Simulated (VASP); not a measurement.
# Al49N47 (a cell with a defect) in VASP: single point with PBEsol

Aim: the single point of Al49N47 (a cell with a defect) with PBEsol.

All numbers are computed with VASP 6.6.1; they aren't measurements. Logs are shortened: lines on timing, memory, paths and dates and some standing lists are left out, and cuts for length are marked.

## (1) The cell of the first run

The cell holds a defect, 96 atoms: a = 9.341 Å, b = 10.787 Å, c = 9.967 Å, α = 90.00°, β = 90.00°, γ = 90.00°.

## (2) Single point, PBEsol

The input, INCAR:

```
SYSTEM = Al49N47
ALGO = Normal
EDIFF = 1E-7
ENCUT = 520
GGA = PS
ISIF = 2
ISMEAR = -1
ISYM = 0
LASPH = .True.
LCHARG = .False.
LREAL = Auto
LWAVE = .False.
NBANDS = 245
NELECT = 380.0
NELM = 100
PREC = Accurate
SIGMA = 0.05
```

The input, KPOINTS:

```
Automatic mesh
0
Gamma
  1 1 1
  0.25 0.25 0.25
```

The input, POSCAR:

```
Al49N47
1.0
    9.3414480000      0.0000000000      0.0000000000
    0.0000000000     10.7865750000      0.0000000000
    0.0000000000      0.0000000000      9.9670570000
Al N
49 47
Direct
    0.1644640000      0.0816220000      0.2489070000
    0.1652580000      0.0830920000      0.7485890000
    0.9989260000      0.3325340000      0.2485360000
    0.9994920000      0.3334420000      0.7489180000
    0.4980980000      0.0832210000      0.2492950000
    0.4988150000      0.0846820000      0.7494160000
    0.3294320000      0.3286660000      0.2458300000
    0.3283240000      0.3312120000      0.7440970000
    0.1672340000      0.5818810000      0.2507060000
    0.1644100000      0.5821640000      0.7457980000
    0.9999850000      0.8335200000      0.2514650000
    0.0002250000      0.8329570000      0.7507550000
    0.8338890000      0.0836560000      0.2495690000
    0.8346220000      0.0849100000      0.7504860000
    0.6633990000      0.3294980000      0.2479090000
    0.6690560000      0.3309680000      0.7447640000
    0.4834470000      0.5684870000      0.1593340000
    0.5003280000      0.5833020000      0.7526250000
    0.3322850000      0.8326330000      0.2497500000
    0.3333680000      0.8366890000      0.7489050000
    0.8350620000      0.5804800000      0.2457100000
    0.8378500000      0.5812770000      0.7579630000
    0.6655140000      0.8371220000      0.2535130000
    0.6670660000      0.8446500000      0.7651910000
    0.5873030000      0.5852850000      0.3807250000
    0.0017570000      0.1714840000      0.4988780000
    0.9996140000      0.1666950000      0.9989460000
    0.3299780000      0.1624330000      0.4978130000
    0.3299310000      0.1640320000      0.9981100000
    0.1662660000      0.4178910000      0.4975160000
    0.1644720000      0.4156270000      0.9972840000
    0.0005290000      0.6676610000      0.4984470000
    0.9999320000      0.6663080000      0.0028830000
    0.6679250000      0.1615600000      0.4991900000
    0.6670740000      0.1635740000      0.9991860000
    0.4949910000      0.3984900000      0.4973490000
    0.4982700000      0.3978760000      0.9827860000
    0.3421420000      0.6723650000      0.5044870000
    0.3192210000      0.6732550000      0.9887520000
    0.1663960000      0.9168070000      0.4996160000
    0.1642040000      0.9176700000      0.9999150000
    0.8294360000      0.4161310000      0.5006960000
    0.8323150000      0.4129900000      0.0005470000
    0.6859690000      0.7088320000      0.5407070000
    0.6707500000      0.6698700000      0.9939430000
    0.5002260000      0.9203740000      0.5003910000
    0.4968270000      0.9193600000      0.0042760000
    0.8429800000      0.9274910000      0.5013760000
    0.8362710000      0.9183130000      0.0041860000
    0.9995180000      0.1666870000      0.1894000000
    0.9999130000      0.1680030000      0.6895300000
    0.3303320000      0.1630640000      0.1884530000
    0.3322620000      0.1652140000      0.6878450000
    0.1655700000      0.4167950000      0.1885420000
    0.1648170000      0.4170830000      0.6871650000
    0.9986790000      0.6655970000      0.1945250000
    0.9973790000      0.6660710000      0.6883750000
    0.6663600000      0.1636680000      0.1896290000
    0.6667110000      0.1648190000      0.6892210000
    0.4958290000      0.3989110000      0.1706380000
    0.4993340000      0.4178010000      0.6894870000
    0.3260040000      0.6678590000      0.1816870000
    0.3349870000      0.6665650000      0.6955410000
    0.1655470000      0.9148690000      0.1904320000
    0.1658450000      0.9160500000      0.6899100000
    0.8299380000      0.4149220000      0.1914690000
    0.8329580000      0.4188020000      0.6902410000
    0.6549270000      0.6608270000      0.2011790000
    0.6708970000      0.6732170000      0.7200210000
    0.4983140000      0.9156010000      0.1934020000
    0.5014340000      0.9171150000      0.6919530000
    0.8337720000      0.9152430000      0.1931280000
    0.8339830000      0.9171230000      0.6927010000
    0.1637080000      0.0821380000      0.4395280000
    0.1640260000      0.0821020000      0.9389620000
    0.9981620000      0.3389380000      0.4390560000
    0.9983690000      0.3331490000      0.9396120000
    0.4984800000      0.0847150000      0.4396900000
    0.4987270000      0.0835490000      0.9401960000
    0.3269720000      0.3277880000      0.4371770000
    0.3261210000      0.3290670000      0.9324720000
    0.1725650000      0.5863050000      0.4418190000
    0.1613810000      0.5820370000      0.9361590000
    0.0002680000      0.8328390000      0.4417550000
    0.9990520000      0.8312160000      0.9417980000
    0.8382840000      0.0888830000      0.4394160000
    0.8338810000      0.0821790000      0.9407090000
    0.6678420000      0.3268340000      0.4404460000
    0.6705330000      0.3288210000      0.9336840000
    0.4963720000      0.5798810000      0.9562440000
    0.3343400000      0.8351870000      0.4405260000
    0.3322710000      0.8371850000      0.9385910000
    0.8103140000      0.5881170000      0.4419440000
    0.8338840000      0.5813640000      0.9484470000
    0.6757800000      0.8530520000      0.4429020000
    0.6659380000      0.8371650000      0.9521000000
```

Potentials or basis: VASP PAW PBE potentials, release 64 (Al, N).

Launch:

```
> cat potpaw_PBE.64/Al/POTCAR potpaw_PBE.64/N/POTCAR > POTCAR
> mpirun -np 1 vasp_std > vasp.out
```

OUTCAR:

```text
SYSTEM = Al49N47
   EDIFF = 1E-7
   ENCUT = 520
   GGA = PS
   ISIF = 2
   ISMEAR = -1
   ISYM = 0
   LASPH = .True.
   LREAL = Auto
   NELECT = 380.0
   NELM = 100
   PREC = Accurate

 ion  position               nearest neighbor table
   1  0.164  0.082  0.249-  52 1.88  50 1.89  64 1.89  74 1.90  41 3.05  28 3.05  40 3.07  27 3.07
                            29 3.07  26 3.08   7 3.08  11 3.09  13 3.09  19 3.11   5 3.12   3 3.12
   2  0.165  0.083  0.749-  51 1.89  53 1.89  65 1.89  75 1.90  29 3.05  28 3.06  40 3.06  27 3.07
                            26 3.07  41 3.08   8 3.08  20 3.09  14 3.09  12 3.11   4 3.11   6 3.12
   3  0.999  0.333  0.249-  50 1.88  66 1.90  54 1.90  76 1.90  26 3.04  43 3.05  27 3.06  30 3.07
                            31 3.08  21 3.08   7 3.09  13 3.10  42 3.10   9 3.12   1 3.12  15 3.13
   4  0.999  0.333  0.749-  51 1.88  55 1.89  67 1.90  77 1.90  26 3.04  31 3.05  22 3.07   8 3.07
                            42 3.07  27 3.07  43 3.08  16 3.09  30 3.09  14 3.09  10 3.09   2 3.11
   5  0.498  0.083  0.249-  52 1.89  58 1.89  70 1.89  78 1.90  47 3.01  28 3.05  46 3.06  34 3.07
                            15 3.07  35 3.08   7 3.08  23 3.08  29 3.08  19 3.12   1 3.12  13 3.14
   6  0.499  0.085  0.749-  53 1.88  59 1.89  71 1.90  79 1.90  24 3.03  46 3.05  29 3.06  35 3.06
                            34 3.07  28 3.08  20 3.09  16 3.10   8 3.10  47 3.10   2 3.12  14 3.14
   7  0.329  0.329  0.246-  52 1.88  60 1.88  54 1.89  80 1.91  36 3.04  29 3.04  31 3.06   1 3.08
                             5 3.08  17 3.08  28 3.09   3 3.09  30 3.09  15 3.12   9 3.12  37 3.15
   8  0.328  0.331  0.744-  55 1.87  53 1.88  81 1.88  61 1.93  37 2.95  36 3.00  30 3.03  28 3.06
                             4 3.07   2 3.08  31 3.09   6 3.10  29 3.11  10 3.11  18 3.16  16 3.18
   9  0.167  0.582  0.251-  62 1.88  54 1.89  56 1.90  82 1.91  30 3.03  33 3.06  32 3.06  17 3.09
                            31 3.10  21 3.10  19 3.11   3 3.12   7 3.12  39 3.13  11 3.13  38 3.17
  10  0.164  0.582  0.746-  55 1.87  57 1.89  83 1.90  63 1.90  39 2.99  30 3.04  32 3.05  22 3.05
                            38 3.08  31 3.08   4 3.09   8 3.11  12 3.11  33 3.12  18 3.14  20 3.17
  11  1.000  0.834  0.251-  72 1.88  64 1.88  84 1.90  56 1.90  49 3.04  32 3.04  40 3.06  48 3.06
                            33 3.06  41 3.08   1 3.09  19 3.10  13 3.11  23 3.12   9 3.13  21 3.13
  12  0.000  0.833  0.751-  65 1.89  73 1.89  85 1.90  57 1.90  41 3.06  48 3.06  40 3.08  32 3.08
                            33 3.09  49 3.09   2 3.11  10 3.11  22 3.11  20 3.11  24 3.12  14 3.13
  13  0.834  0.084  0.250-  58 1.88  50 1.89  86 1.89  72 1.90  48 3.02  49 3.03  34 3.05  35 3.07
                            27 3.07  26 3.09   1 3.09  23 3.09  15 3.09   3 3.10  11 3.11   5 3.14
  14  0.835  0.085  0.750-  51 1.89  59 1.89  87 1.90  73 1.90  48 3.01  24 3.03  27 3.05  35 3.05
                            34 3.06  16 3.07   2 3.09   4 3.09  26 3.10  49 3.10  12 3.13   6 3.14
  15  0.663  0.329  0.248-  58 1.88  66 1.89  60 1.90  88 1.92  36 3.03  35 3.06  43 3.06   5 3.07
                            34 3.09  13 3.09  42 3.10   7 3.12   3 3.13  25 3.14  21 3.15  37 3.15
  16  0.669  0.331  0.745-  59 1.88  67 1.88  89 1.88  61 1.92  37 2.95  42 3.00  36 3.04  34 3.05
                            14 3.07   4 3.09   6 3.10  43 3.10  35 3.11  22 3.13  18 3.15   8 3.18
  17  0.483  0.568  0.159-  62 1.83  60 1.84  68 1.93  90 2.03  25 2.42  37 2.55  39 2.55  45 2.64
                             7 3.08   9 3.09  15 3.20  19 3.31
  18  0.500  0.583  0.753-  63 1.88  61 1.89  69 1.89  90 2.03  45 3.03  38 3.04  37 3.04  44 3.05
                            39 3.06  10 3.14  16 3.15  20 3.15  22 3.15   8 3.16  24 3.22  36 3.23
  19  0.332  0.833  0.250-  70 1.88  64 1.89  91 1.90  62 1.90  47 3.04  40 3.07  38 3.07  41 3.08
                            46 3.10  11 3.10   1 3.11   9 3.11  23 3.11   5 3.12  39 3.12  17 3.31
  20  0.333  0.837  0.749-  65 1.88  71 1.88  92 1.89  63 1.91  39 2.97  38 3.01  40 3.06  46 3.06
                            41 3.09   2 3.09   6 3.09  47 3.10  12 3.11  24 3.12  18 3.15  10 3.17
  21  0.835  0.580  0.246-  56 1.85  66 1.87  68 1.94  93 1.97  25 2.68  33 3.01  43 3.04   3 3.08
                            45 3.10  42 3.10  32 3.10   9 3.10  11 3.13  15 3.15  23 3.19
  22  0.838  0.581  0.758-  67 1.88  57 1.88  69 1.89  94 1.90  44 2.93  45 2.98  33 3.02  43 3.02
                            10 3.05   4 3.07  12 3.11  42 3.12  16 3.13  32 3.14  18 3.15  24 3.26
  23  0.666  0.837  0.254-  70 1.87  72 1.88  95 1.90  68 1.97  46 3.04  47 3.07  49 3.08   5 3.08
                            25 3.09  13 3.09  19 3.11  11 3.12  48 3.13  45 3.15  44 3.19  21 3.19
  24  0.667  0.845  0.765-  96 1.86  71 1.88  73 1.89  69 1.90  44 2.68  45 2.96  49 2.97  47 2.98
                            14 3.03   6 3.03  12 3.12  20 3.12  46 3.17  18 3.22  48 3.23  22 3.26
  25  0.587  0.585  0.381-  68 2.07  93 2.17  44 2.27  17 2.42  36 2.48  21 2.68  38 2.77  23 3.09
[... 372 lines left out ...]
   NELECT =     380.0000    total number of electrons
   NUPDOWN=      -1.0000    fix difference up-down
   EMIN   =  10.00;   EMAX   =-10.00  energy-range for DOS
   EFERMI =   0.00;   METHOD = LEGACY
   ISMEAR =    -1;   SIGMA  =   0.05  broadening in eV -4-tet -1-fermi 0-gaus
   EFERMI_NEDOS =   21; number of points for ismear=-14 and -15
   IALGO  =     38    algorithm
   IMIX   =      4    mixing-type and parameters
     AMIX     =   0.40;   BMIX     =  1.00
     AMIX_MAG =   1.60;   BMIX_MAG =  1.00
  volume/ion in A,a.u.               =      10.46        70.60
  Fermi-wavevector in a.u.,A,eV,Ry     =   1.184080  2.237587 19.075993  1.402046
  Thomas-Fermi vector in A             =   2.320302
   LORBIT       =      0    0 simple, 1 ext, 2 COOP (PROOUT), +10 PAW based schemes
   GGA     = PS    functional components
   LHFCALC =     F    Hartree Fock is set to
   AEXX    =    0.0000 exact exchange contribution
   IVDW    =     0    specifies the selected vdW correction
   LEPSILON=     F    determine dielectric tensor
   LRPA    =     F    only Hartree local field effects (RPA)
 non-spin polarized calculation
  energy-cutoff  :      520.00
  volume of cell :     1004.30
 maximum number of plane-waves:     27045
 NGX is ok and might be reduce to    70
   NGX = 35   NGY = 41   NGZ = 37

 number of electron     379.9999997 magnetization

 Free energy of the ion-electron system (eV)
  ---------------------------------------------------
  ext. energy  EPLUGINS =         0.00000000
  ---------------------------------------------------
  free energy    TOTEN  =      -753.38016188 eV

  energy without entropy =     -753.38001297  energy(sigma->0) =     -753.38008743

 E-fermi :   8.9369     XC(G=0): -11.0963

 val. band max:        8.4653589428   @ k =  -0.2500   0.2500  -0.2500
 cond. band min:       9.4010804994   @ k =  -0.2500   0.2500  -0.2500
 fundamental gap:      0.9357215566
 Fermi energy:         8.9369048583

 k-point     1 :       0.2500    0.2500    0.2500
  band No.  band energies     occupation
      1      -9.0045      2.00000
      2      -8.6302      2.00000
      3      -8.4612      2.00000
      4      -8.3701      2.00000
      5      -8.1183      2.00000
      6      -8.0262      2.00000
[... 809 lines left out ...]
    201      11.6615      0.00000
    202      11.7668      0.00000
 [bands above 202 left out]

------------------------ aborting loop because EDIFF is reached ----------------------------------------

  FORCE on cell =-STRESS in cart. coord.  units (eV):
  Direction    XX          YY          ZZ          XY          YZ          ZX
  --------------------------------------------------------------------------------------
  -------------------------------------------------------------------------------------
  Total      -12.2780343      3.2061116     -6.6631194      3.3179574      5.8800056      5.1783064
  in kB      -19.5873063      5.1147511    -10.6297603      5.2931802      9.3804486      8.2610189
  external PRESSURE =      -8.3674385 kB  Pullay stress =       0.0000000 kB

 VOLUME and BASIS-vectors are now :
 -----------------------------------------------------------------------------
  energy-cutoff  :      520.00
  volume of cell :     1004.30
      direct lattice vectors                 reciprocal lattice vectors
     9.341448000  0.000000000  0.000000000     0.107049785  0.000000000  0.000000000
     0.000000000 10.786575000  0.000000000     0.000000000  0.092707834  0.000000000
     0.000000000  0.000000000  9.967057000     0.000000000  0.000000000  0.100330519

 POSITION                                       TOTAL-FORCE (eV/Angst)
 -----------------------------------------------------------------------------------
      1.53633      0.88042      2.48087         0.002507     -0.004534     -0.007518
      1.54375      0.89628      7.46123         0.000890      0.005156      0.001545
      9.33142      3.58690      2.47717        -0.002920      0.008061      0.001761
      9.33670      3.59670      7.46451         0.003041     -0.000334      0.002891
      4.65296      0.89767      2.48474         0.007165     -0.003458      0.001142
      4.65965      0.91343      7.46947         0.005856     -0.006312      0.000844
[... 88 lines left out ...]
      6.31276      9.20151      4.41443         0.000483      0.003280      0.007956
      6.22083      9.03014      9.48963        -0.003778      0.001873     -0.001891
 -----------------------------------------------------------------------------------
    total drift:                                0.023724      0.026749      0.007672

  FREE ENERGIE OF THE ION-ELECTRON SYSTEM (eV)
  ---------------------------------------------------
  free  energy   TOTEN  =      -753.3801618821 eV

  energy  without entropy=     -753.3800129737  energy(sigma->0) =     -753.38008743
```

It took 32 min on 1 thread of AMD EPYC 7R13 (Zen 3), shared host; peak memory 1.2 GiB.

Results:

* Free energy: -753.3802 eV
* Largest force: 0.036 eV/Å

Forces in eV/Å, atoms in the order of the input:
```
Al   0.003 -0.005 -0.008
Al   0.001  0.005  0.002
Al  -0.003  0.008  0.002
Al   0.003  0.000  0.003
Al   0.007 -0.003  0.001
Al   0.006 -0.006  0.001
Al   0.005  0.001 -0.004
Al   0.004  0.002 -0.002
Al  -0.006  0.001 -0.004
Al   0.011  0.006 -0.003
Al   0.000 -0.003 -0.001
Al  -0.002 -0.003  0.003
Al   0.000 -0.003  0.004
Al   0.003  0.002  0.000
Al  -0.006  0.001  0.001
Al   0.000  0.004 -0.009
Al   0.015  0.003 -0.017
Al  -0.002  0.011  0.003
Al  -0.002  0.010  0.006
Al   0.007 -0.014 -0.005
Al  -0.003  0.002  0.003
Al  -0.004  0.011 -0.002
Al   0.000 -0.012  0.010
Al   0.004 -0.004 -0.001
Al  -0.006 -0.007 -0.010
Al  -0.004  0.008 -0.002
Al   0.000 -0.002 -0.006
Al   0.000  0.000  0.009
Al  -0.008 -0.003 -0.005
Al   0.000 -0.007 -0.006
Al  -0.001 -0.004 -0.003
Al  -0.013  0.003  0.001
Al  -0.004 -0.006  0.001
Al   0.006  0.007 -0.003
Al   0.000 -0.001 -0.005
Al   0.025  0.002  0.013
Al   0.001  0.008  0.001
Al   0.014  0.015  0.020
Al   0.003  0.003 -0.004
Al   0.017 -0.011 -0.005
Al  -0.004 -0.009 -0.003
Al  -0.014 -0.005 -0.007
Al  -0.005  0.006  0.003
Al   0.017 -0.002 -0.006
Al   0.003 -0.002  0.002
Al  -0.002 -0.006  0.003
Al   0.000 -0.004 -0.002
Al  -0.004 -0.015  0.005
Al  -0.003 -0.009  0.002
N    0.000  0.002  0.005
N    0.001 -0.002  0.000
N   -0.001  0.000  0.001
N   -0.002  0.001 -0.004
N    0.002  0.000  0.006
N    0.003 -0.002 -0.003
N    0.003  0.008  0.001
N   -0.002  0.002  0.001
N   -0.003 -0.002 -0.001
N   -0.002 -0.002  0.000
N   -0.004  0.002  0.001
N    0.001 -0.008 -0.004
N   -0.010 -0.001  0.010
N   -0.004  0.011  0.012
N    0.003  0.004  0.004
N   -0.005  0.002 -0.001
N    0.008  0.003  0.000
N   -0.002 -0.003  0.002
N    0.005 -0.004  0.006
N    0.003  0.002  0.008
N   -0.010  0.002 -0.001
N    0.002  0.007 -0.002
N    0.007  0.006 -0.002
N   -0.001  0.003  0.000
N   -0.006  0.005 -0.002
N    0.002  0.006 -0.004
N   -0.009 -0.002  0.001
N    0.002 -0.006 -0.004
N   -0.001  0.001 -0.001
N    0.001  0.004  0.000
N   -0.018  0.002 -0.008
N   -0.001 -0.005  0.006
N   -0.009 -0.033 -0.011
N   -0.003 -0.013  0.010
N   -0.003  0.008  0.005
N   -0.003  0.004 -0.003
N   -0.007  0.006 -0.002
N    0.004  0.003 -0.004
N    0.011 -0.012  0.009
N   -0.001  0.000  0.003
N   -0.007 -0.005  0.000
N   -0.010  0.011 -0.002
N    0.005  0.004  0.002
N    0.005  0.016 -0.008
N    0.000 -0.004 -0.006
N    0.000  0.003  0.008
N   -0.004  0.002 -0.002
```

Levels at points of the mesh, in eV from the Fermi level:
```tsv
k point	band 188	band 189	band 190	band 191	band 192	band 193
(0.25, 0.25, 0.25)	-3.04	-2.94	-0.48	0.48	0.85	1.74
```

Caveat: the cell carries a net charge on a neutralising background, which shifts energy and pressure; the cell is charged against a uniform background, so pressure and absolute levels hang on convention; the PAW data sets were made with another functional, which shifts forces and pressure a little.
